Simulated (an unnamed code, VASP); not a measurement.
## MoSeS in two plane-wave programs

One calculation is typed for both programs; each brings its own data sets. How far apart do they land? The cell is taken from a series of runs on this material, whose earlier steps may have relaxed, scaled, displaced or heated it; both programs get it as it stands.

Program: the unnamed code. Level of theory: plane waves, with VASP 6.6.1 beside it; PBEsol. Results are calculated unless marked as measured.

## 1. Starting point

The cell holds 3 atoms: 1 Mo, 1 S and 1 Se. Its edges and angles: a = 3.299 Å, b = 3.299 Å, c = 30.400 Å, α = 90.0°, β = 90.0°, γ = 120.0°. Vacuum lies along c.

## 2. VASP: zone-centre phonons, PBEsol, pair 1

Second derivatives magnify differences that forces hide, and they need a tight electronic threshold.

Lines of VASP's logs that name or quote its potential files are left out.

Contents of INCAR:

```
SYSTEM = MoSeS
PREC = Accurate
ENCUT = 500
EDIFF = 1E-08
NELM = 120
ISMEAR = 0
SIGMA = 0.01
LREAL = .FALSE.
ALGO = Normal
GGA = PS
NBANDS = 19
LASPH = .TRUE.
LORBIT = 11
LWAVE = .FALSE.
LCHARG = .FALSE.
ISIF = 2
IBRION = 8
GGA_COMPAT = .FALSE.
EFERMI = MIDGAP
NELMDL = -8
KPAR = 2
```

Contents of POSCAR:

```
MoSeS
1.0
    3.2992014338      0.0000000000      0.0000000000
   -1.6496007169      2.8571922539      0.0000000000
    0.0000000000      0.0000000000     30.4000000000
Mo S Se
1 1 1
Direct
    0.3333333333      0.6666666667      0.3297223196
    0.6666666666      0.3333333334      0.3788241994
    0.6666666666      0.3333333334      0.2750061125
```

Contents of KPOINTS:

```
Automatic mesh
0
Gamma
12 12 1
0 0 0
```

Potentials, in the order of the species: Mo_sv, S and Se (PBE family, release 64).

Launch:

```sh
mpirun -np 2 vasp_std
```

Numbers of over 12 decimals in the logs are rounded to 6 here.

Log:

```text
[banner, memory and clock lines left out]
running    2 mpi-ranks, on    1 nodes
 distrk:  each k-point on    1 cores,    2 groups
 distr:  one band on    1 cores,    1 groups

 POSCAR found type information on POSCAR MoS Se
 POSCAR found :  3 types and       3 ions
|                                                                             |
|               ----> ADVICE to this user running VASP <----                  |
|                                                                             |
|     You enforced a specific xc type in the INCAR file but a different       |
|     [... a line on the potential file left out ...]
|     I HOPE YOU KNOW WHAT YOU ARE DOING!                                     |
|                                                                             |

 LDA part: xc-table for (Slater+PW92), standard interpolation
 POSCAR, INCAR and KPOINTS ok, starting setup
 FFT: planning ... GRIDC
 FFT: planning ... GRID_SOFT
 FFT: planning ... GRID
 WAVECAR not read
 entering main loop
       N       E                     dE             d eps       ncg     rms          rms(c)
DAV:   1     0.143699340678E+03    0.14370E+03   -0.12349E+04  1026   0.978E+02
DAV:   2    -0.102642196764E+02   -0.15396E+03   -0.15007E+03  1011   0.204E+02
DAV:   3    -0.236487429903E+02   -0.13385E+02   -0.13337E+02  1043   0.556E+01
DAV:   4    -0.237926805415E+02   -0.14394E+00   -0.14356E+00   897   0.654E+00
DAV:   5    -0.237955883919E+02   -0.29079E-02   -0.29075E-02   986   0.928E-01
DAV:   6    -0.237956792741E+02   -0.90882E-04   -0.90881E-04   939   0.149E-01
DAV:   7    -0.237956835928E+02   -0.43187E-05   -0.43186E-05   992   0.298E-02
DAV:   8    -0.237956838215E+02   -0.22876E-06   -0.22865E-06   960   0.637E-03    0.208E+01
DAV:   9    -0.228267224485E+02    0.96896E+00   -0.10779E+01   771   0.198E+01    0.696E+00
DAV:  10    -0.226340818460E+02    0.19264E+00   -0.57686E+00   804   0.134E+01    0.539E+00
DAV:  11    -0.224148954612E+02    0.21919E+00   -0.11734E+00   796   0.639E+00    0.125E+00
DAV:  12    -0.224133623904E+02    0.15331E-02   -0.42864E-02   909   0.126E+00    0.726E-01
DAV:  13    -0.224102953440E+02    0.30670E-02   -0.17033E-02   809   0.836E-01    0.126E-01
DAV:  14    -0.224099432301E+02    0.35211E-03   -0.79970E-04   844   0.181E-01    0.514E-02
[...]
DAV:  24    -0.224104774663E+02   -0.45910E-05   -0.87192E-08   747   0.800E-04    0.635E-04
DAV:  25    -0.224104802830E+02   -0.28166E-05   -0.55547E-08   810   0.555E-04    0.278E-04
DAV:  26    -0.224104818091E+02   -0.15261E-05   -0.25829E-08   799   0.457E-04    0.163E-04
DAV:  27    -0.224104822977E+02   -0.48858E-06   -0.29709E-09   763   0.192E-04    0.165E-04
DAV:  28    -0.224104824880E+02   -0.19032E-06    0.13474E-10   656   0.122E-04    0.714E-05
DAV:  29    -0.224104825420E+02   -0.53964E-07    0.80079E-10   529   0.476E-05    0.301E-05
DAV:  30    -0.224104825635E+02   -0.21549E-07    0.78601E-10   514   0.309E-05    0.139E-05
DAV:  31    -0.224104825663E+02   -0.28340E-08    0.91726E-10   502   0.140E-05
   1 F= -.22410483E+02 E0= -.22410483E+02  d E =0.000000E+00
 Linear response reoptimize wavefunctions to high precision
DAV:   1    -0.224104825673E+02   -0.94406E-09    0.92323E-10   492   0.917E-06
DAV:   2    -0.224104825672E+02    0.41837E-10    0.92892E-10   508   0.352E-06
 Linear response DOF=           6
 Linear response progress:
  Degree of freedom:   1/  6
       N       E                     dE             d eps       ncg     rms          rms(c)
RMM:   1    -0.776884979480E+00   -0.77688E+00    0.37558E+00  3018   0.206E+01
RMM:   2    -0.572144372820E+00    0.20474E+00   -0.29102E-01  4229   0.369E+00    0.175E-01
RMM:   3    -0.571503943334E+00    0.64043E-03   -0.81111E-03  5672   0.558E-01    0.952E-02
RMM:   4    -0.570513825005E+00    0.99012E-03   -0.76601E-04  6470   0.173E-01    0.340E-02
RMM:   5    -0.570353598993E+00    0.16023E-03   -0.75914E-05  6674   0.529E-02    0.629E-03
RMM:   6    -0.570425854753E+00   -0.72256E-04   -0.41014E-05  6114   0.188E-02    0.201E-03
RMM:   7    -0.570460163773E+00   -0.34309E-04   -0.26702E-05  6170   0.824E-03    0.974E-04
RMM:   8    -0.570463076706E+00   -0.29129E-05   -0.15158E-05  6542   0.376E-03    0.436E-04
RMM:   9    -0.570459475324E+00    0.36014E-05   -0.87194E-06  6408   0.212E-03    0.155E-04
RMM:  10    -0.570462518233E+00   -0.30429E-05   -0.44438E-06  6099   0.113E-03    0.801E-05
RMM:  11    -0.570464357339E+00   -0.18391E-05   -0.26987E-06  6411   0.654E-04    0.256E-05
RMM:  12    -0.570464925960E+00   -0.56862E-06   -0.15609E-06  6916   0.354E-04    0.117E-05
RMM:  13    -0.570465208849E+00   -0.28289E-06   -0.89969E-07  6941   0.200E-04    0.375E-06
RMM:  14    -0.570465236442E+00   -0.27593E-07   -0.50585E-07  7123   0.114E-04    0.550E-06
RMM:  15    -0.570465373192E+00   -0.13675E-06   -0.31557E-07  6518   0.743E-05    0.265E-06
RMM:  16    -0.570465368679E+00    0.45126E-08   -0.17536E-07  6589   0.431E-05    0.357E-06
RMM:  17    -0.570465423833E+00   -0.55154E-07   -0.10721E-07  6436   0.299E-05    0.231E-06
RMM:  18    -0.570465490082E+00   -0.66248E-07   -0.63292E-08  6489   0.221E-05    0.260E-07
RMM:  19    -0.570465466013E+00    0.24068E-07   -0.40688E-08  5389   0.138E-05    0.129E-06
RMM:  20    -0.570465488163E+00   -0.22150E-07   -0.25726E-08  5900   0.102E-05    0.587E-07
[...]
Linear response progress:
  Degree of freedom:   3/  6
       N       E                     dE             d eps       ncg     rms          rms(c)
RMM:   1    -0.109125988144E+00   -0.10913E+00   -0.12797E-01  6965   0.177E+00
RMM:   2    -0.935059775633E-01    0.15620E-01   -0.12702E-02  4715   0.563E-01    0.127E-01
RMM:   3    -0.938582144884E-01   -0.35224E-03   -0.47754E-04  4762   0.126E-01    0.717E-02
RMM:   4    -0.940854368812E-01   -0.22722E-03   -0.65969E-05  4917   0.489E-02    0.144E-02
RMM:   5    -0.940691758842E-01    0.16261E-04   -0.36091E-06  5249   0.107E-02    0.590E-03
RMM:   6    -0.940519018920E-01    0.17274E-04   -0.41652E-07  5072   0.370E-03    0.207E-03
RMM:   7    -0.940609827609E-01   -0.90809E-05   -0.13990E-07  4926   0.142E-03    0.521E-04
RMM:   8    -0.940604663389E-01    0.51642E-06    0.99762E-08  5257   0.348E-04    0.183E-04
RMM:   9    -0.940600274264E-01    0.43891E-06   -0.12408E-08  5149   0.940E-05    0.834E-05
RMM:  10    -0.940593865388E-01    0.64089E-06   -0.22060E-08  4779   0.925E-05    0.172E-05
RMM:  11    -0.940595239942E-01   -0.13746E-06   -0.39290E-08  5320   0.252E-05    0.580E-06
RMM:  12    -0.940595767332E-01   -0.52739E-07    0.33498E-09  5109   0.121E-05    0.125E-06
RMM:  13    -0.940595690053E-01    0.77280E-08    0.73467E-09  4920   0.473E-06    0.799E-07
 first order change of Fermi-energy   0.16294E-03
 force on displaced ion       2 direction 1 :  -9.081  -0.000   0.000
 Linear response progress:
  Degree of freedom:   4/  6
       N       E                     dE             d eps       ncg     rms          rms(c)
RMM:   1    -0.166770034733E+00   -0.16677E+00   -0.10468E-01  1793   0.182E+00
RMM:   2    -0.150843149176E+00    0.15927E-01   -0.14530E-02  1200   0.583E-01    0.316E-01
RMM:   3    -0.150937090580E+00   -0.93941E-04   -0.10991E-03  1152   0.176E-01    0.230E-01
RMM:   4    -0.151105805783E+00   -0.16872E-03   -0.41161E-04  1106   0.115E-01    0.596E-02
RMM:   5    -0.151037174456E+00    0.68631E-04   -0.19092E-04  1099   0.836E-02    0.271E-02
RMM:   6    -0.151058051585E+00   -0.20877E-04   -0.11761E-05  1197   0.209E-02    0.683E-03
RMM:   7    -0.151065249748E+00   -0.71982E-05   -0.91000E-07  1284   0.570E-03    0.277E-03
RMM:   8    -0.151068693332E+00   -0.34436E-05   -0.11903E-07  1242   0.145E-03    0.103E-03
RMM:   9    -0.151070520775E+00   -0.18274E-05   -0.33883E-08  1164   0.108E-03    0.491E-04
RMM:  10    -0.151072682152E+00   -0.21614E-05   -0.11814E-08  1220   0.429E-04    0.184E-04
RMM:  11    -0.151074984108E+00   -0.23020E-05   -0.16950E-08  1214   0.375E-04    0.134E-04
RMM:  12    -0.151076904300E+00   -0.19202E-05    0.11437E-09  1247   0.308E-04    0.843E-05
RMM:  13    -0.151077480301E+00   -0.57600E-06   -0.26082E-09  1299   0.165E-04    0.199E-05
RMM:  14    -0.151077633194E+00   -0.15289E-06   -0.24933E-08  1300   0.758E-05    0.223E-05
RMM:  15    -0.151077642604E+00   -0.94107E-08   -0.78047E-08  1339   0.816E-05    0.958E-06
 first order change of Fermi-energy  -0.29034E+00
 force on displaced ion       2 direction 3 :   0.000  -0.000 -16.085
 Linear response progress:
  Degree of freedom:   5/  6
       N       E                     dE             d eps       ncg     rms          rms(c)
RMM:   1    -0.760687606004E-01   -0.76069E-01   -0.18357E-02  6916   0.127E+00
RMM:   2    -0.695884328928E-01    0.64803E-02   -0.68713E-03  4681   0.375E-01    0.881E-02
RMM:   3    -0.697225615354E-01   -0.13413E-03   -0.48027E-04  4904   0.778E-02    0.525E-02
RMM:   4    -0.698598150839E-01   -0.13725E-03   -0.64719E-05  4884   0.429E-02    0.680E-03
RMM:   5    -0.698368218832E-01    0.22993E-04   -0.66406E-06  5182   0.101E-02    0.209E-03
RMM:   6    -0.698338867827E-01    0.29351E-05   -0.30732E-07  5446   0.277E-03    0.677E-04
RMM:   7    -0.698357132074E-01   -0.18264E-05   -0.15103E-08  5056   0.691E-04    0.132E-04
RMM:   8    -0.698359450046E-01   -0.23180E-06    0.40772E-08  5151   0.220E-04    0.600E-05
RMM:   9    -0.698359865113E-01   -0.41507E-07    0.91084E-09  5153   0.868E-05    0.326E-05
RMM:  10    -0.698360270273E-01   -0.40516E-07    0.34143E-09  5199   0.477E-05    0.504E-06
RMM:  11    -0.698360399375E-01   -0.12910E-07    0.40092E-09  5463   0.127E-05    0.249E-06
RMM:  12    -0.698360483244E-01   -0.83869E-08    0.48340E-10  4956   0.654E-06    0.618E-07
 first order change of Fermi-energy   0.15263E-03
 force on displaced ion       3 direction 1 :  -8.294  -0.000  -0.000
 Linear response progress:
  Degree of freedom:   6/  6
       N       E                     dE             d eps       ncg     rms          rms(c)
RMM:   1    -0.136897621209E+00   -0.13690E+00   -0.55311E-03  1802   0.136E+00
RMM:   2    -0.128186495968E+00    0.87111E-02   -0.75167E-03  1197   0.391E-01    0.235E-01
RMM:   3    -0.128106871007E+00    0.79625E-04   -0.10441E-03  1181   0.134E-01    0.192E-01
RMM:   4    -0.128160413812E+00   -0.53543E-04   -0.27203E-04  1132   0.945E-02    0.505E-02
RMM:   5    -0.128146412644E+00    0.14001E-04   -0.96111E-05  1109   0.610E-02    0.127E-02
RMM:   6    -0.128149440520E+00   -0.30279E-05   -0.60023E-06  1229   0.149E-02    0.597E-03
RMM:   7    -0.128152476719E+00   -0.30362E-05   -0.12387E-06  1226   0.626E-03    0.231E-03
RMM:   8    -0.128154794762E+00   -0.23180E-05   -0.24651E-07  1165   0.241E-03    0.648E-04
RMM:   9    -0.128159558714E+00   -0.47640E-05   -0.64401E-08  1271   0.994E-04    0.286E-04
RMM:  10    -0.128161894670E+00   -0.23360E-05   -0.10193E-08  1192   0.433E-04    0.196E-04
RMM:  11    -0.128166845855E+00   -0.49512E-05   -0.30611E-08  1277   0.722E-04    0.155E-04
RMM:  12    -0.128167321066E+00   -0.47521E-06   -0.16977E-07  1287   0.300E-04    0.508E-05
RMM:  13    -0.128167808657E+00   -0.48759E-06   -0.10557E-07  1291   0.182E-04    0.420E-05
RMM:  14    -0.128167911226E+00   -0.10257E-06   -0.32919E-08  1333   0.157E-04    0.171E-05
RMM:  15    -0.128167938526E+00   -0.27301E-07    0.30300E-08  1369   0.708E-05    0.830E-06
RMM:  16    -0.128167961706E+00   -0.23180E-07    0.47309E-08  1327   0.529E-05    0.696E-06
RMM:  17    -0.128167991193E+00   -0.29487E-07    0.23109E-08  1291   0.268E-05    0.354E-06
RMM:  18    -0.128168001371E+00   -0.10178E-07    0.76742E-09  1267   0.188E-05    0.180E-06
RMM:  19    -0.128168003263E+00   -0.18919E-08    0.13784E-08  1234   0.134E-05    0.137E-06
 first order change of Fermi-energy  -0.82224E+00
 force on displaced ion       3 direction 3 :  -0.000  -0.000 -15.465
 Linear response finished
```

OUTCAR, selected parts (step 2):

```text
ion  position               nearest neighbor table
   1  0.333  0.667  0.330-   2 2.42   2 2.42   2 2.42   3 2.53   3 2.53   3 2.53
   2  0.667  0.333  0.379-   1 2.42   1 2.42   1 2.42
   3  0.667  0.333  0.275-   1 2.53   1 2.53   1 2.53

  LATTYP: Found a hexagonal cell.
 ALAT       =     3.2992014338
 C/A-ratio  =     9.2143509907

 Subroutine GETGRP returns: Found  6 space group operations
 (whereof  6 operations were pure point group operations)

The static configuration has the point symmetry C_3v.

 Found     19 irreducible k-points:

   k-points           NKPTS =     19   k-points in BZ     NKDIM =     19   number of bands    NBANDS=     19

   dimension x,y,z NGX =    24 NGY =   24 NGZ =  224
   dimension x,y,z NGXF=    48 NGYF=   48 NGZF=  448

   ENCUT  =  500.0 eV  36.75 Ry    6.06 a.u.   6.02  6.02 55.43*2*pi/ulx,y,z

   NELECT =      26.0000    total number of electrons

 k-points in reciprocal lattice and weights: Automatic mesh
   0.00000000  0.00000000  0.00000000       0.007
   0.08333333  0.00000000  0.00000000       0.042
   0.16666667 -0.00000000  0.00000000       0.042
   0.25000000  0.00000000  0.00000000       0.042
   0.33333333  0.00000000  0.00000000       0.042
   0.41666667  0.00000000  0.00000000       0.042
   0.50000000  0.00000000  0.00000000       0.021
   0.08333333  0.08333333  0.00000000       0.042
   0.16666667  0.08333333  0.00000000       0.083
[...]
0.33333333  0.25000000  0.00000000       0.083
   0.33333333  0.33333333  0.00000000       0.014

 average (electrostatic) potential at core
       1 -84.6986       2 -94.5357       3 -61.2210

  Total       -2.4398166     -2.4398166      0.0659405      0.0000000      0.0000000      0.0000000
  in kB      -13.6409896    -13.6409896      0.3686728      0.0000000      0.0000000      0.0000000
  external PRESSURE =      -8.9711021 kB  Pullay stress =       0.0000000 kB

  energy-cutoff  :      500.00
  volume of cell :      286.56
      direct lattice vectors                 reciprocal lattice vectors
     3.299201434  0.000000000  0.000000000     0.303103651  0.174996975  0.000000000
    -1.649600717  2.857192254  0.000000000     0.000000000  0.349993949  0.000000000
     0.000000000  0.000000000 30.400000000     0.000000000  0.000000000  0.032894737

 POSITION                                       TOTAL-FORCE (eV/Angst)
 -----------------------------------------------------------------------------------
     -0.00000      1.90479     10.02356         0.000000     -0.000000      0.040752
      1.64960      0.95240     11.51626        -0.000000      0.000000      0.004525
      1.64960      0.95240      8.36019        -0.000000      0.000000     -0.045277
 -----------------------------------------------------------------------------------
    total drift:                                0.000001     -0.000000     -0.000012

 Eigenvectors and eigenvalues of the dynamical matrix
 ----------------------------------------------------

   1 f  =   12.858665 THz    80.793375 2PiTHz  428.918895 cm-1    53.179141 meV
             X         Y         Z           dx          dy          dz
     -0.000000  1.904795 10.023559     0.000000    0.000000   -0.575554
      1.649601  0.952397 11.516256    -0.000000   -0.000000    0.809120
      1.649601  0.952397  8.360186    -0.000000   -0.000000    0.118586

   2 f  =   10.211945 THz    64.163541 2PiTHz  340.633813 cm-1    42.233191 meV
             X         Y         Z           dx          dy          dz
     -0.000000  1.904795 10.023559    -0.000003   -0.625320    0.000000
      1.649601  0.952397 11.516256     0.000003    0.751786    0.000000
      1.649601  0.952397  8.360186     0.000001    0.209268    0.000000

   3 f  =   10.211945 THz    64.163541 2PiTHz  340.633812 cm-1    42.233191 meV
             X         Y         Z           dx          dy          dz
     -0.000000  1.904795 10.023559     0.625320   -0.000003   -0.000000
      1.649601  0.952397 11.516256    -0.751786    0.000003   -0.000000
      1.649601  0.952397  8.360186    -0.209268    0.000001    0.000000

   4 f  =    8.681686 THz    54.548645 2PiTHz  289.589888 cm-1    35.904554 meV
             X         Y         Z           dx          dy          dz
     -0.000000  1.904795 10.023559     0.000000   -0.000000    0.453198
      1.649601  0.952397 11.516256    -0.000000   -0.000000    0.436302
      1.649601  0.952397  8.360186    -0.000000    0.000000   -0.777337

   5 f  =    6.061723 THz    38.086926 2PiTHz  202.197302 cm-1    25.069259 meV
             X         Y         Z           dx          dy          dz
     -0.000000  1.904795 10.023559    -0.000007    0.382131   -0.000000
      1.649601  0.952397 11.516256    -0.000010    0.528806   -0.000000
      1.649601  0.952397  8.360186     0.000014   -0.757852   -0.000000

   6 f  =    6.061723 THz    38.086926 2PiTHz  202.197302 cm-1    25.069259 meV
             X         Y         Z           dx          dy          dz
     -0.000000  1.904795 10.023559     0.382131    0.000007    0.000000
      1.649601  0.952397 11.516256     0.528806    0.000010    0.000000
      1.649601  0.952397  8.360186    -0.757852   -0.000014    0.000000

   7 f/i=    0.002224 THz     0.013976 2PiTHz    0.074199 cm-1     0.009199 meV
             X         Y         Z           dx          dy          dz
     -0.000000  1.904795 10.023559    -0.000000    0.000000    0.680698
      1.649601  0.952397 11.516256    -0.000000    0.000000    0.393656
      1.649601  0.952397  8.360186    -0.000000    0.000000    0.617807

   8 f/i=    0.006024 THz     0.037847 2PiTHz    0.200923 cm-1     0.024911 meV
             X         Y         Z           dx          dy          dz
     -0.000000  1.904795 10.023559     0.243834   -0.635213    0.000000
      1.649601  0.952397 11.516256     0.141172   -0.367768    0.000000
      1.649601  0.952397  8.360186     0.221454   -0.576910    0.000000

   9 f/i=    0.006024 THz     0.037847 2PiTHz    0.200923 cm-1     0.024911 meV
             X         Y         Z           dx          dy          dz
     -0.000000  1.904795 10.023559     0.635213    0.243834    0.000000
      1.649601  0.952397 11.516256     0.367768    0.141172    0.000000
      1.649601  0.952397  8.360186     0.576910    0.221454    0.000000

 ELASTIC MODULI CONTR FROM IONIC RELAXATION (kBar)
 Direction    XX          YY          ZZ          XY          YZ          ZX
 --------------------------------------------------------------------------------
 XX         -67.9122    -47.2005   -168.6291     -0.0000      0.7820      0.0000
 YY         -47.2005    -67.9122   -168.6291     -0.0000     -0.7820      0.0000
 ZZ        -168.6291   -168.6291   -494.2135     -0.0000     -0.0000      0.0000
 XY          -0.0000     -0.0000     -0.0000    -10.3558      0.0000      0.2882
 YZ           0.7820     -0.7820     -0.0000      0.0000   -248.2945      0.0000
 ZX           0.0000      0.0000      0.0000      0.2882      0.0000   -201.9453
 --------------------------------------------------------------------------------
```

This run has no spin polarisation, so a moment on Mo, if there is one, isn't seen.

[end of part 1 of 2]

[Lines on the potential files, build, host, timing and source positions are cut from VASP's logs without a mark.]

[Logs are printed without paths, hosts, clocks, repeated set-up lines and the standing remarks that a program may print on its own settings, such as how far it seeks lower states.]

[Hosts, paths, dates, database ids (printed as entryN), source tags and the programs' standing remarks are cut or masked in the printed files.]

[VASP runs that did not converge can be left out without a line of their own.]
